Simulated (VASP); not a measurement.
Calculation: PBE GGA, VASP's PBE PAW potentials (set 64) (plane waves; VASP).

VASP ran on this input.

### QPOINTS
```
k-points along high-symmetry lines
11
Line-mode
Cartesian
  0.000000   0.000000   0.000000 ! GAMMA
 -0.124358   0.000000  -0.041187 ! T

 -0.124358   0.000000  -0.041187 ! T
 -0.124358  -0.118657  -0.041187 ! H_2

 -0.032373  -0.168677  -0.041143 ! H_0
 -0.062146  -0.114003   0.048753 ! L

 -0.062146  -0.114003   0.048753 ! L
  0.000000   0.000000   0.000000 ! GAMMA

  0.000000   0.000000   0.000000 ! GAMMA
  0.000000  -0.168677   0.000000 ! S_0

 -0.078365  -0.143667  -0.041165 ! S_2
 -0.062212  -0.114003  -0.089940 ! F

 -0.062212  -0.114003  -0.089940 ! F
  0.000000   0.000000   0.000000 ! GAMMA
```

**INCAR**
```
ALGO  =  Normal
EDIFF  =  1E-7
ENCUT  =  400
GGA  =  PE
IBRION  =  6
ISIF  =  2
ISMEAR  =  0
LASPH  =  .TRUE.
LCHARG  =  .FALSE.
LMAXMIX  =  4
LPHON_DISPERSION  =  .TRUE.
LREAL  =  .FALSE.
LWAVE  =  .FALSE.
NELM  =  100
NFREE  =  2
NSW  =  1
POTIM  =  0.015
PREC  =  Accurate
SIGMA  =  0.05
SYSTEM  =  Sb
```

### POSCAR
```
Sb
1
   12.0638376861    -6.5787765354    -0.0056708544
   12.0638376861     6.5787765354    -0.0056708544
    8.4813137523     0.0000000000    10.8112817922
Sb
54
Direct
  0.0776694036   0.0776694036   0.0776694036
  0.0776694036   0.0776694036   0.4110027369
  0.0776694036   0.0776694036   0.7443360703
  0.0776694036   0.4110027369   0.0776694036
  0.0776694036   0.4110027369   0.4110027369
  0.0776694036   0.4110027369   0.7443360703
  0.0776694036   0.7443360703   0.0776694036
  0.0776694036   0.7443360703   0.4110027369
  0.0776694036   0.7443360703   0.7443360703
  0.4110027369   0.0776694036   0.0776694036
  0.4110027369   0.0776694036   0.4110027369
  0.4110027369   0.0776694036   0.7443360703
  0.4110027369   0.4110027369   0.0776694036
  0.4110027369   0.4110027369   0.4110027369
  0.4110027369   0.4110027369   0.7443360703
  0.4110027369   0.7443360703   0.0776694036
  0.4110027369   0.7443360703   0.4110027369
  0.4110027369   0.7443360703   0.7443360703
  0.7443360703   0.0776694036   0.0776694036
  0.7443360703   0.0776694036   0.4110027369
  0.7443360703   0.0776694036   0.7443360703
  0.7443360703   0.4110027369   0.0776694036
  0.7443360703   0.4110027369   0.4110027369
  0.7443360703   0.4110027369   0.7443360703
  0.7443360703   0.7443360703   0.0776694036
  0.7443360703   0.7443360703   0.4110027369
  0.7443360703   0.7443360703   0.7443360703
  0.2556639297   0.2556639297   0.2556639297
  0.2556639297   0.2556639297   0.5889972631
  0.2556639297   0.2556639297   0.9223305964
  0.2556639297   0.5889972631   0.2556639297
  0.2556639297   0.5889972631   0.5889972631
  0.2556639297   0.5889972631   0.9223305964
  0.2556639297   0.9223305964   0.2556639297
  0.2556639297   0.9223305964   0.5889972631
  0.2556639297   0.9223305964   0.9223305964
  0.5889972631   0.2556639297   0.2556639297
  0.5889972631   0.2556639297   0.5889972631
  0.5889972631   0.2556639297   0.9223305964
  0.5889972631   0.5889972631   0.2556639297
  0.5889972631   0.5889972631   0.5889972631
  0.5889972631   0.5889972631   0.9223305964
  0.5889972631   0.9223305964   0.2556639297
  0.5889972631   0.9223305964   0.5889972631
  0.5889972631   0.9223305964   0.9223305964
  0.9223305964   0.2556639297   0.2556639297
  0.9223305964   0.2556639297   0.5889972631
  0.9223305964   0.2556639297   0.9223305964
  0.9223305964   0.5889972631   0.2556639297
  0.9223305964   0.5889972631   0.5889972631
  0.9223305964   0.5889972631   0.9223305964
  0.9223305964   0.9223305964   0.2556639297
  0.9223305964   0.9223305964   0.5889972631
  0.9223305964   0.9223305964   0.9223305964
```

**KPOINTS**
```
Automatic mesh
0
Gamma
2 2 2
0 0 0
```

POTCAR, in this order: Sb (PBE.64 set). Program: vasp_std.

The run wrote:

OSZICAR:
```
       N       E                     dE             d eps       ncg     rms          rms(c)
DAV:   1     0.125685665226E+04    0.12569E+04   -0.76975E+04  1304   0.106E+03
DAV:   2    -0.825963473104E+02   -0.13395E+04   -0.12946E+04  1484   0.193E+02
DAV:   3    -0.219067659786E+03   -0.13647E+03   -0.13246E+03  1557   0.621E+01
DAV:   4    -0.223792155543E+03   -0.47245E+01   -0.46378E+01  1536   0.114E+01
DAV:   5    -0.223959798022E+03   -0.16764E+00   -0.16676E+00  1744   0.209E+00    0.145E+01
DAV:   6    -0.223968592632E+03   -0.87946E-02   -0.94405E-02  1536   0.698E-01    0.875E+00
DAV:   7    -0.223965562598E+03    0.30300E-02   -0.13738E-01  1456   0.930E-01    0.348E-01
DAV:   8    -0.223969932749E+03   -0.43702E-02   -0.58853E-03  1720   0.161E-01    0.103E-01
DAV:   9    -0.223970618308E+03   -0.68556E-03   -0.69124E-04  1464   0.553E-02    0.196E-02
DAV:  10    -0.223970673123E+03   -0.54815E-04   -0.49665E-05  1568   0.138E-02    0.768E-03
DAV:  11    -0.223970683662E+03   -0.10539E-04   -0.17065E-05  1456   0.793E-03    0.255E-03
DAV:  12    -0.223970680602E+03    0.30605E-05   -0.15250E-06  1504   0.229E-03    0.713E-04
DAV:  13    -0.223970681397E+03   -0.79553E-06   -0.17743E-07   896   0.878E-04    0.249E-04
DAV:  14    -0.223970681119E+03    0.27872E-06   -0.20730E-08   808   0.302E-04    0.106E-04
DAV:  15    -0.223970681060E+03    0.58781E-07   -0.51985E-09   808   0.150E-04
   1 F= -.22397068E+03 E0= -.22396010E+03  d E =-.211571E-01
 Found     1 degrees of freedom:
       N       E                     dE             d eps       ncg     rms          rms(c)
DAV:   1    -0.223968614093E+03    0.20670E-02   -0.62414E-02  2056   0.455E-01    0.704E-02
DAV:   2    -0.223968914639E+03   -0.30055E-03   -0.35500E-03  2272   0.876E-02    0.168E-02
DAV:   3    -0.223968918283E+03   -0.36438E-05   -0.92444E-05  2376   0.179E-02    0.132E-02
DAV:   4    -0.223968917580E+03    0.70292E-06   -0.74869E-06  2368   0.490E-03    0.743E-03
DAV:   5    -0.223968916700E+03    0.87952E-06   -0.16386E-06  2216   0.238E-03    0.218E-03
DAV:   6    -0.223968916463E+03    0.23721E-06   -0.17420E-07  1536   0.854E-04    0.130E-03
DAV:   7    -0.223968916485E+03   -0.22070E-07   -0.73166E-08  1232   0.537E-04
   2 F= -.22396892E+03 E0= -.22395834E+03  d E =-.211559E-01
       N       E                     dE             d eps       ncg     rms          rms(c)
DAV:   1    -0.223970195945E+03   -0.12795E-02   -0.21594E-01  1997   0.800E-01    0.137E-01
DAV:   2    -0.223971304117E+03   -0.11082E-02   -0.12890E-02  2288   0.162E-01    0.332E-02
DAV:   3    -0.223971323830E+03   -0.19713E-04   -0.32094E-04  2384   0.336E-02    0.248E-02
DAV:   4    -0.223971326921E+03   -0.30914E-05   -0.27970E-05  2344   0.932E-03    0.137E-02
DAV:   5    -0.223971330146E+03   -0.32250E-05   -0.54175E-06  2224   0.439E-03    0.421E-03
DAV:   6    -0.223971330870E+03   -0.72349E-06   -0.59737E-07  2328   0.155E-03    0.252E-03
DAV:   7    -0.223971330806E+03    0.63439E-07   -0.16617E-07  1320   0.756E-04
   3 F= -.22397133E+03 E0= -.22396075E+03  d E =-.211558E-01
```

**OUTCAR**
```
------------------------ aborting loop because EDIFF is reached ----------------------------------------
  FORCE on cell =-STRESS in cart. coord.  units (eV):
  Direction    XX          YY          ZZ          XY          YZ          ZX
  --------------------------------------------------------------------------------------
  Total        2.3556645     -0.9909276     -0.6196248      0.0000000      0.0000000      1.0801693
  in kB        2.1984981     -0.9248144     -0.5782844      0.0000000      0.0000000      1.0081020
  external PRESSURE =       0.2317998 kB  Pullay stress =       0.0000000 kB
  volume of cell :     1716.71
      direct lattice vectors                 reciprocal lattice vectors
    12.063837686 -6.578776535 -0.005670854     0.041430903 -0.076001974 -0.032502019
    12.063837686  6.578776535 -0.005670854     0.041430903  0.076001974 -0.032502019
     8.481313752  0.000000000 10.811281792     0.000043464  0.000000000  0.092461874
 POSITION                                       TOTAL-FORCE (eV/Angst)
 -----------------------------------------------------------------------------------
      2.51772      0.00000      0.83882        -0.005251      0.000000     -0.026533
      5.35983      0.00000      4.44259        -0.080416      0.000000     -0.027336
      8.18693      0.00000      8.04635        -0.080441      0.000000     -0.027049
      6.55400      2.19293      0.83693        -0.080964     -0.001053     -0.026614
      9.38110      2.19293      4.44070        -0.080120      0.000414     -0.026166
     12.20821      2.19293      8.04446        -0.077012     -0.002549     -0.025498
     10.57528      4.38585      0.83504        -0.081015     -0.000827     -0.026776
     13.40238      4.38585      4.43880        -0.077013     -0.002850     -0.025492
     16.22949      4.38585      8.04257        -0.080115     -0.000129     -0.026495
      6.55400     -2.19293      0.83693        -0.080964      0.001053     -0.026614
      9.38110     -2.19293      4.44070        -0.080120     -0.000414     -0.026166
     12.20821     -2.19293      8.04446        -0.077012      0.002549     -0.025498
     10.57528      0.00000      0.83504        -0.080004      0.000000     -0.026783
     13.40238      0.00000      4.43880        -0.079901      0.000000     -0.026381
     16.22949      0.00000      8.04257        -0.083255      0.000000     -0.022106
     14.59656      2.19293      0.83315        -0.078481      0.000145     -0.024351
     17.42366      2.19293      4.43691        -0.080796      0.002112     -0.027516
     20.25077      2.19293      8.04068        -0.080806     -0.000435     -0.026488
     10.57528     -4.38585      0.83504        -0.081015      0.000827     -0.026776
     13.40238     -4.38585      4.43880        -0.077013      0.002850     -0.025492
     16.22949     -4.38585      8.04257        -0.080115      0.000129     -0.026495
     14.59656     -2.19293      0.83315        -0.078481     -0.000145     -0.024351
     17.42366     -2.19293      4.43691        -0.080796     -0.002112     -0.027516
     20.25077     -2.19293      8.04068        -0.080806      0.000435     -0.026488
     18.61784      0.00000      0.83126        -0.080007      0.000000     -0.026122
     21.44494      0.00000      4.43502        -0.083268      0.000000     -0.024112
     24.27205      0.00000      8.03878        -0.079906      0.000000     -0.026380
      8.33694      0.00000      2.76116         0.079368      0.000000      0.026255
     11.16405      0.00000      6.36492         0.079794      0.000000      0.026234
     13.99115      0.00000      9.96868         0.078211      0.000000      0.025676
     12.35822      2.19293      2.75926         0.079688     -0.000147      0.026355
     15.18533      2.19293      6.36303         0.079265      0.000751      0.025978
     18.01243      2.19293      9.96679         0.080583      0.000285      0.026392
     16.37950      4.38585      2.75737         0.078461      0.000559      0.025465
     19.20661      4.38585      6.36114         0.080329     -0.000059      0.026666
     22.03371      4.38585      9.96490         0.064187     -0.014049      0.014663
     12.35822     -2.19293      2.75926         0.079688      0.000147      0.026355
     15.18533     -2.19293      6.36303         0.079265     -0.000751      0.025978
     18.01243     -2.19293      9.96679         0.080583     -0.000285      0.026392
     16.37950      0.00000      2.75737         0.079591      0.000000      0.025815
     19.20661      0.00000      6.36114         0.082638      0.000000      0.025322
     22.03371      0.00000      9.96490         0.079082      0.000000      0.025663
     20.40078      2.19293      2.75548         0.080546     -0.000343      0.026415
     23.22788      2.19293      6.35924         0.078714     -0.000758      0.025894
     26.05499      2.19293      9.96301         0.080114      0.000071      0.026492
     16.37950     -4.38585      2.75737         0.078461     -0.000559      0.025465
     19.20661     -4.38585      6.36114         0.080329      0.000059      0.026666
     22.03371     -4.38585      9.96490         0.064187      0.014049      0.014663
     20.40078     -2.19293      2.75548         0.080546      0.000343      0.026415
     23.22788     -2.19293      6.35924         0.078714      0.000758      0.025894
     26.05499     -2.19293      9.96301         0.080114     -0.000071      0.026492
     24.42206      0.00000      2.75359         0.042519      0.000000      0.046859
     27.24916      0.00000      6.35735         0.080108      0.000000      0.026555
     30.07627      0.00000      9.96112         0.080010      0.000000      0.026579
 -----------------------------------------------------------------------------------
    total drift:                               -0.000126      0.000000      0.000018
  FREE ENERGIE OF THE ION-ELECTRON SYSTEM (eV)
  ---------------------------------------------------
  free  energy   TOTEN  =      -223.9713308063 eV

  energy  without entropy=     -223.9501749716  energy(sigma->0) =     -223.96075289
```
(Selected blocks of OUTCAR.)

The cell is a supercell, built from Sb (a7). The OUTCAR blocks are of the last step, with the first atom moved by 0.015 Å along −x. The undisplaced cell isn't fully relaxed at these settings: every atom already feels about 0.08 eV/Å along the trigonal axis, so only the changes in force between steps show the response to the displacement.
